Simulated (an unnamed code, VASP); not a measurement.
# Si13C14 (C_Si): VASP beside the unnamed code, part 2 of 3

Wanted: the spread between two codes on one cell, functional and k mesh. Of the first pair: The cell is taken from a series of runs on this material, whose earlier steps may have relaxed, scaled, displaced or heated it; both programs get it as it stands.

VASP 6.6.1 and the unnamed code.

So far. Step 3 (VASP: single point, r2SCAN, pair 1): The run ends at a pressure of 2.40 GPa, with forces up to 0.031 eV/Å.

## Step 5: unnamed code: relaxation, r2SCAN

Level of this step: the unnamed code beside VASP: Kohn-Sham DFT, plane waves, r2SCAN (unnamed code).

The two programs are compared at the cell with which this relaxation starts, whose forces are those of its first step.

The structure compared here is the start of the unnamed-code relaxation; VASP solves that cell, so the two are compared at the walk's first step.

Input file input.yaml:

```yaml
crystal:
  lattice:
    - [0.0, 6.53484224, 6.53484224]
    - [6.53484224, 0.0, 6.53484224]
    - [6.53484224, 6.53484224, 0.0]
  atoms:
    - { symbol: Si, position: [0.0, 0.0, 0.0] }
    - { symbol: C, position: [0.08333333, 0.08333333, 0.08333333] }
    - { symbol: Si, position: [0.0, 0.0, 0.33333333] }
    - { symbol: C, position: [0.08333333, 0.08333333, 0.41666667] }
    - { symbol: Si, position: [0.0, 0.0, 0.66666667] }
    - { symbol: C, position: [0.08333333, 0.08333333, 0.75] }
    - { symbol: Si, position: [0.0, 0.33333333, 0.0] }
    - { symbol: C, position: [0.08333333, 0.41666667, 0.08333333] }
    - { symbol: Si, position: [0.0, 0.33333333, 0.33333333] }
    - { symbol: C, position: [0.08333333, 0.41666667, 0.41666667] }
    - { symbol: Si, position: [0.0, 0.33333333, 0.66666667] }
    - { symbol: C, position: [0.08333333, 0.41666667, 0.75] }
    - { symbol: Si, position: [0.0, 0.66666667, 0.0] }
    - { symbol: C, position: [0.08333333, 0.75, 0.08333333] }
    - { symbol: Si, position: [0.0, 0.66666667, 0.33333333] }
    - { symbol: C, position: [0.08333333, 0.75, 0.41666667] }
    - { symbol: Si, position: [0.0, 0.66666667, 0.66666667] }
    - { symbol: C, position: [0.08333333, 0.75, 0.75] }
    - { symbol: Si, position: [0.33333333, 0.0, 0.0] }
    - { symbol: C, position: [0.41666667, 0.08333333, 0.08333333] }
    - { symbol: Si, position: [0.33333333, 0.0, 0.33333333] }
    - { symbol: C, position: [0.41666667, 0.08333333, 0.41666667] }
    - { symbol: Si, position: [0.33333333, 0.0, 0.66666667] }
    - { symbol: C, position: [0.41666667, 0.08333333, 0.75] }
    - { symbol: Si, position: [0.33333333, 0.33333333, 0.0] }
    - { symbol: C, position: [0.41666667, 0.41666667, 0.08333333] }
    - { symbol: Si, position: [0.33333333, 0.33333333, 0.33333333] }
    - { symbol: C, position: [0.41666667, 0.41666667, 0.41666667] }
    - { symbol: Si, position: [0.33333333, 0.33333333, 0.66666667] }
    - { symbol: C, position: [0.41666667, 0.41666667, 0.75] }
    - { symbol: Si, position: [0.33333333, 0.66666667, 0.0] }
    - { symbol: C, position: [0.41666667, 0.75, 0.08333333] }
    - { symbol: Si, position: [0.33333333, 0.66666667, 0.33333333] }
    - { symbol: C, position: [0.41666667, 0.75, 0.41666667] }
    - { symbol: C, position: [0.33333333, 0.66666667, 0.66666667] }
    - { symbol: C, position: [0.41666667, 0.75, 0.75] }
    - { symbol: Si, position: [0.66666667, 0.0, 0.0] }
    - { symbol: C, position: [0.75, 0.08333333, 0.08333333] }
    - { symbol: Si, position: [0.66666667, 0.0, 0.33333333] }
    - { symbol: C, position: [0.75, 0.08333333, 0.41666667] }
    - { symbol: Si, position: [0.66666667, 0.0, 0.66666667] }
    - { symbol: C, position: [0.75, 0.08333333, 0.75] }
    - { symbol: Si, position: [0.66666667, 0.33333333, 0.0] }
    - { symbol: C, position: [0.75, 0.41666667, 0.08333333] }
    - { symbol: Si, position: [0.66666667, 0.33333333, 0.33333333] }
    - { symbol: C, position: [0.75, 0.41666667, 0.41666667] }
    - { symbol: Si, position: [0.66666667, 0.33333333, 0.66666667] }
    - { symbol: C, position: [0.75, 0.41666667, 0.75] }
    - { symbol: Si, position: [0.66666667, 0.66666667, 0.0] }
    - { symbol: C, position: [0.75, 0.75, 0.08333333] }
    - { symbol: Si, position: [0.66666667, 0.66666667, 0.33333333] }
    - { symbol: C, position: [0.75, 0.75, 0.41666667] }
    - { symbol: Si, position: [0.66666667, 0.66666667, 0.66666667] }
    - { symbol: C, position: [0.75, 0.75, 0.75] }
  host:
    repeats: [3, 3, 3]
    atoms:
      - { symbol: Si, position: [0.0, 0.0, 0.0] }
      - { symbol: C, position: [0.25, 0.25, 0.25] }
total_charge: -2
basis:
  ecutwfc: 500
  xc_grid: 2
hamiltonian:
  xc: r2scan
kpoints:
  mp_grid: { grid: [2, 2, 2], shift: [0.5, 0.5, 0.5] }
scf:
  occupations: { method: fixed }
  max_iter: 60
output:
  forces: true
  charged_corrections:
    epsilon: 7.01
    static_epsilon: 10.34
    defect_position: [0.333333, 0.666667, 0.666667]
relax:
  f_tol: 0.02
  max_steps: 80
  random_displacement: { amplitude: 0.05, seed: 1924 }
checkpoint:
  write: "../qm2.relax.run"
  compress: false
  write_wavefunctions: true
  write_every: 100000
```

Command:

```
> dft run input.yaml --threads 4 --pin off --max-ram 7536MiB --backend cpu --events-out ev --progress --plain --runs-dir out
```

Numbers of over 12 decimals in the logs are rounded to 6 here.

Log:

```text
[...]
Crystal: 54 atoms, lattice volume = 558.130 Å³
Basis set: ecut = 500 eV, 14163 PW (Γ), exchange–correlation on 144×144×144 points (8 copies of the dense FFT grid, shifted against one another)
Bands: 163, of which v1, the nominal top of the filled ones, is band 109 counted from 1 (108 counted from 0)
Symmetry: 1 space group operations
k-points: 4 of 8 (time reversal used)
[...]
- { symbol: Si, position: [-0.000286506, 0.665790, 0.333180] }
    - { symbol: C, position: [0.082855, 0.749307, 0.416354] }
[...]
- { symbol: Si, position: [0.663518, 0.337582, 0.665682] }
    - { symbol: C, position: [0.750433, 0.415543, 0.750048] }
    - { symbol: Si, position: [0.666132, 0.666387, -0.000367634] }
    - { symbol: C, position: [0.749974, 0.748828, 0.083471] }
    - { symbol: Si, position: [0.663536, 0.664930, 0.338297] }
    - { symbol: C, position: [0.750422, 0.749279, 0.416306] }
    - { symbol: Si, position: [0.664114, 0.664447, 0.665217] }
    - { symbol: C, position: [0.749993, 0.749001, 0.749769] }
```

Run time: 2.2 min. Hardware: 4 threads of Arm Neoverse V1, shared host; peak memory 2.8 GiB.

## Step 6: VASP: single point, r2SCAN, start cell, pair 2

The same cell, functional and mesh now go to VASP, with its own data sets.

Input file INCAR:

```
SYSTEM = Si13C14
PREC = Accurate
ENCUT = 580
EDIFF = 1E-06
NELM = 120
ISMEAR = 0
SIGMA = 0.01
LREAL = Auto
ALGO = Normal
METAGGA = R2SCAN
LASPH = .TRUE.
NELECT = 218
NBANDS = 152
LORBIT = 11
LWAVE = .FALSE.
LCHARG = .FALSE.
ISIF = 2
ISYM = 0
GGA_COMPAT = .FALSE.
LMIXTAU = .TRUE.
KPAR = 4
```

Input file POSCAR:

```
Si13C14
1.0
    0.0000000000      6.5348422423      6.5348422423
    6.5348422423      0.0000000000      6.5348422423
    6.5348422423      6.5348422423      0.0000000000
Si C
26 28
Direct
    0.0046015648      0.0004424743      0.9939815686
    0.0025035799      0.0012588674      0.3267824105
    0.9958444291      0.0044050030      0.6698463157
    0.0045842729      0.3293249355      0.9964491109
    0.9935742137      0.3358732191      0.3340014065
    0.0027853771      0.3369720214      0.6605469329
    0.9958266781      0.6655101743      0.9990882718
    0.0052435849      0.6625361163      0.3301915976
    0.9940490530      0.6711102330      0.6684804832
    0.3352474962      0.9961095465      0.9966413114
    0.3276564943      0.0005059801      0.3384377798
    0.3335498271      0.9956129775      0.6726603852
    0.3290183482      0.3301897613      0.0026741273
    0.3331458388      0.3277164805      0.3339868690
    0.3290886635      0.3312949907      0.6669243630
    0.3351464991      0.6659543320      0.9942466094
    0.3298544816      0.6625599884      0.3377604108
    0.6667171660      0.0048350823      0.9941492849
    0.6698132622      0.9988495514      0.3370958194
    0.6607501513      0.0005472206      0.6714515573
    0.6659479814      0.3393448407      0.9993386221
    0.6644750308      0.3390347338      0.3288331103
    0.6601379712      0.3353067172      0.6698522072
    0.6710464212      0.6605921520      0.0015633889
    0.6724486739      0.6658053613      0.3333491336
    0.6677614911      0.6611079258      0.6660280139
    0.0804326226      0.0894189145      0.0797381912
    0.0887446825      0.0803222910      0.4125243426
    0.0797727750      0.0795144673      0.7522659795
    0.0884522500      0.4119157587      0.0853516396
    0.0877161190      0.4148843843      0.4194145625
    0.0786008263      0.4141336393      0.7523414977
    0.0832318486      0.7439497114      0.0851833877
    0.0825240274      0.7454081245      0.4160344503
    0.0878566733      0.7441216359      0.7495355386
    0.4172050983      0.0773272684      0.0879686883
    0.4170239156      0.0772498373      0.4179471208
    0.4148577578      0.0894254181      0.7457390430
    0.4170081540      0.4225431001      0.0817347199
    0.4110132120      0.4164646060      0.4217619030
    0.4162194586      0.4221524251      0.7446919634
    0.4119472820      0.7540594428      0.0805349969
    0.4139128995      0.7535246173      0.4119087195
    0.3294696215      0.6628828730      0.6703236035
    0.4228071463      0.7458478444      0.7499057848
    0.7526733344      0.0859466042      0.0767789767
    0.7539018261      0.0870650704      0.4132086743
    0.7496759399      0.0772055363      0.7530316445
    0.7556887859      0.4138390645      0.0845570527
    0.7438218582      0.4168116687      0.4186459900
    0.7559307198      0.4144074026      0.7457636802
    0.7534559852      0.7464937667      0.0874998935
    0.7472631808      0.7466581165      0.4229777702
    0.7444987682      0.7483530311      0.7536702215
```

Input file KPOINTS:

```
Points of the shifted mesh
8
Reciprocal
 0.2500000000  0.2500000000  0.2500000000 1
 0.2500000000  0.2500000000  0.7500000000 1
 0.2500000000  0.7500000000  0.2500000000 1
 0.2500000000  0.7500000000  0.7500000000 1
 0.7500000000  0.2500000000  0.2500000000 1
 0.7500000000  0.2500000000  0.7500000000 1
 0.7500000000  0.7500000000  0.2500000000 1
 0.7500000000  0.7500000000  0.7500000000 1
```

The projector-augmented-wave data sets are Si and C (PBE family, release 64).

Command:

```
> mpirun -np 8 vasp_std
```

Log:

```text
[banner, memory and clock lines left out]
running    8 mpi-ranks, on    1 nodes
[...]
[... a notice as in an earlier step ...]

 [... a notice as in an earlier step ...]

 LDA part: xc-table for (None), standard interpolation
 POSCAR, INCAR and KPOINTS ok, starting setup
[...]
entering main loop
       N       E                     dE             d eps       ncg     rms          rms(c)
DAV:   1     0.605030871628E+03    0.60503E+03   -0.10988E+05  2432   0.146E+03
DAV:   2    -0.499494195242E+03   -0.11045E+04   -0.10447E+04  2976   0.248E+02
DAV:   3    -0.575790831615E+03   -0.76297E+02   -0.75402E+02  2992   0.602E+01
DAV:   4    -0.577448286566E+03   -0.16575E+01   -0.16503E+01  3000   0.958E+00
DAV:   5    -0.577488264216E+03   -0.39978E-01   -0.39926E-01  3008   0.144E+00BRMIX: very serious problems
 the old and the new charge density differ
 old charge density:   216.00000 new  218.00000
BRMIX: very serious problems
 the old and the new charge density differ
 old charge density:   216.00000 new  218.00000
BRMIX: very serious problems
 the old and the new charge density differ
 old charge density:   216.00000 new  218.00000
BRMIX: very serious problems
 the old and the new charge density differ
 old charge density:   216.00000 new  218.00000
    0.471E+01
DAV:   6    -0.516175025950E+03    0.61313E+02   -0.14106E+02  2760   0.230E+01    0.266E+01
DAV:   7    -0.489436376792E+03    0.26739E+02   -0.11427E+01  2832   0.833E+00    0.111E+01
DAV:   8    -0.492419420060E+03   -0.29830E+01   -0.13195E+01  2888   0.864E+00    0.592E+00
DAV:   9    -0.495008626653E+03   -0.25892E+01   -0.26263E+00  2776   0.472E+00    0.263E+00
[...]
DAV:  20    -0.496162129950E+03   -0.55239E-04   -0.28614E-05  2864   0.132E-02    0.740E-03
DAV:  21    -0.496162140599E+03   -0.10649E-04   -0.49195E-06  2720   0.743E-03    0.729E-03
DAV:  22    -0.496162140443E+03    0.15599E-06   -0.60223E-07  1440   0.224E-03
   1 F= -.49616214E+03 E0= -.49616214E+03  d E =-.206165E-08
```

From OUTCAR (step 6):

```text
  Total       15.4880743     14.2857851     14.5306061     -0.2297029     -1.6404237     -4.2533470
  in kB       44.4603305     41.0090186     41.7118059     -0.6593890     -4.7090282    -12.2097305
  external PRESSURE =      42.3937183 kB  Pullay stress =       0.0000000 kB

 POSITION                                       TOTAL-FORCE (eV/Angst)
 -----------------------------------------------------------------------------------
      6.49840      6.52558      0.03296         0.670045      0.342293     -1.376151
      2.14370      2.15183      0.02459         0.289237      0.633114     -0.453859
      4.40613     10.88503      6.53647        -2.201838      0.089969     -0.215479
      8.66372      6.54160      2.18204         1.306524      0.052029      0.332715
      4.37753      8.67550      8.68773        -0.540289      0.950754      0.052653
      6.51863      4.33477      2.22026         0.037022      0.720294     -1.317377
     10.87789     13.03645     10.85657        -0.570679      1.387019      0.862141
      6.48732      2.19202      4.36383         0.830649     -0.335153     -0.507855
      8.75401     10.86437     10.88155        -1.301470      0.277305      0.010671
     13.02231      8.70368      8.70021         1.256058      0.043999      0.426638
      2.21494      4.35282      2.14449        -1.166173      0.695496      0.418750
     10.90190      6.57542      8.68587        -0.836193     -1.326830     -0.009947
      2.17521      2.16756      4.30782        -0.231779      0.622549      1.557013
      4.32413      4.35961      4.31863         0.057321      0.322665      0.820193
[...]
-----------------------------------------------------------------------------------
    total drift:                               -0.020660      0.005799      0.006355

  FREE ENERGIE OF THE ION-ELECTRON SYSTEM (eV)
  ---------------------------------------------------
  free  energy   TOTEN  =      -496.1621404428 eV

  energy  without entropy=     -496.1621404408  energy(sigma->0) =     -496.16214044

[... 1 part as in an earlier step ...]
```

The run ends at a pressure of 4.24 GPa, with forces up to 2.6 eV/Å.

## Step 7: Side by side

Forces on 8 of the 54 atoms, those with the largest forces and the largest differences (eV/Å; atoms numbered as in POSCAR):

| atom | unnamed code x, y, z | VASP x, y, z |
| --- | --- | --- |
| Si3 | -2.209, 0.090, -0.216 | -2.202, 0.090, -0.215 |
| Si18 | 0.549, 1.394, -1.213 | 0.542, 1.390, -1.211 |
| Si25 | 0.911, -0.831, -1.324 | 0.908, -0.830, -1.323 |
| C28 | 1.766, -0.809, -0.967 | 1.760, -0.802, -0.963 |
| C35 | -0.288, 0.769, 1.536 | -0.275, 0.757, 1.520 |
| C41 | 1.901, -1.064, -0.188 | 1.888, -1.049, -0.199 |
| C43 | 0.671, 2.044, -1.051 | 0.665, 2.032, -1.041 |
| C45 | -0.788, -1.908, -1.576 | -0.777, -1.892, -1.569 |

The forces differ by 4.4 meV/Å r.m.s., which is 0.5 % of the r.m.s. force of 0.827 eV/Å (both taken over all components). The cell carries a charge of -2 e against a uniform background, so its pressure also hangs on how the neutralising background is counted, and in a defect's cell a gap may be the spacing between its levels.

## Step 8: unnamed code: relaxation, r2SCAN

This run makes the geometry at which the two programs are then compared.

The structure compared here is the end of the unnamed-code relaxation.

This is the run of step 5 again, met here at its other cell.

[end of part 2 of 3]

[Lines on the potential files, build, host, timing and source positions are cut from VASP's logs without a mark.]

[Logs are printed without paths, hosts, clocks, repeated set-up lines and the standing remarks that a program may print on its own settings, such as how far it seeks lower states.]

[Hosts, paths, dates, database ids (printed as entryN), source tags and the programs' standing remarks are cut or masked in the printed files.]

[VASP runs that did not converge can be left out without a line of their own.]
